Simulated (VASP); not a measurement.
Elastic constants (GPa) of a crystal from PBEsol GGA, VASP's PBE PAW potentials (set 64) (VASP 6.6.1):

```csv
,xx,yy,zz,yz,xz,xy
xx,146.6,11.2,11.2,0.0,0.0,0.0
yy,11.2,146.6,11.2,0.0,0.0,0.0
zz,11.2,11.2,146.6,0.0,0.0,0.0
yz,0.0,0.0,0.0,18.7,0.0,0.0
xz,0.0,0.0,0.0,0.0,18.7,0.0
xy,0.0,0.0,0.0,0.0,0.0,18.7
```

**Question.** Work out the Voigt, Reuss and Hill moduli, Young's modulus and Poisson's ratio.

**Answer.** All eigenvalues are positive (smallest 18.7 GPa), so the crystal is elastically stable, that is, against small uniform strains; this doesn't test its phonons or its energy against other phases. K_V = (C11+C22+C33+2(C12+C13+C23))/9 = (439.8 + 2×33.6)/9 = 56.3 GPa; G_V = (439.8 − 33.6 + 3×56.1)/15 = 38.3 GPa. From the compliances, K_R = 56.3 GPa and G_R = 26.3 GPa. Hill: K = 56.3 GPa, G = 32.3 GPa, E = 9KG/(3K+G) = 81.4 GPa, ν = (3K−2G)/(2(3K+G)) = 0.259. K/G = 1.74, below Pugh's 1.75; universal anisotropy A^U = 2.28.

**Question.** With a density of 6.24 g/cm³, what are the mean sound speeds?

**Answer.** v_l = √((K+4G/3)/ρ) = 3.99 km/s and v_t = √(G/ρ) = 2.28 km/s. The crystal is SnSe (space group Fm-3m), cubic.

The structure comes from a computed database's SnSe entry (Fm-3m); how it stands against other phases isn't given here. It was relaxed first.
